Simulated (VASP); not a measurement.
Level of theory: PBE GGA, VASP's PBE PAW potentials (set 64) (plane waves; VASP).

Input for VASP

POSCAR:
```
CsHgF3
1
    4.5954500000     0.0000000000     0.0000000000
    0.0000000000     4.5954500000     0.0000000000
    0.0000000000     0.0000000000     4.5954500000
Cs Hg F
1 1 3
Direct
  0.0000000000   0.0000000000   0.0000000000
  0.5000000000   0.5000000000   0.5000000000
  0.0000000000   0.5000000000   0.5000000000
  0.5000000000   0.0000000000   0.5000000000
  0.5000000000   0.5000000000   0.0000000000
```

**INCAR**
```
ALGO = Normal
EDIFF = 1E-6
ENCUT = 520
GGA = PE
ISIF = 2
ISMEAR = 0
LASPH = T
LCHARG = F
LMAXMIX = 6
LREAL = F
LWAVE = F
NELM = 100
PREC = Accurate
SIGMA = 0.05
SYSTEM = CsHgF3
```

File KPOINTS:
```
Automatic mesh
0
Gamma
5 5 5
0 0 0
```

POTCAR, in this order: Cs_sv Hg F (PBE.64 set). Program: vasp_std.

### Question
What will the output report for the number of irreducible k-points (NKPTS), number of bands (NBANDS), largest plane-wave count, number of space-group operations, FFT grid (NGX, NGY, NGZ)?

### Answer

```json
{
 "number of irreducible k-points (NKPTS)": "10",
 "number of bands (NBANDS)": "25",
 "largest_plane_wave_count": "2622",
 "number_of_space_group_operations": "48",
 "FFT grid (NGX, NGY, NGZ)": "36 × 36 × 36"
}
```

The structure comes from a computed database's CsHgF3 entry (Pm-3m); how it stands against other phases isn't given here. The cell was not relaxed at this level.
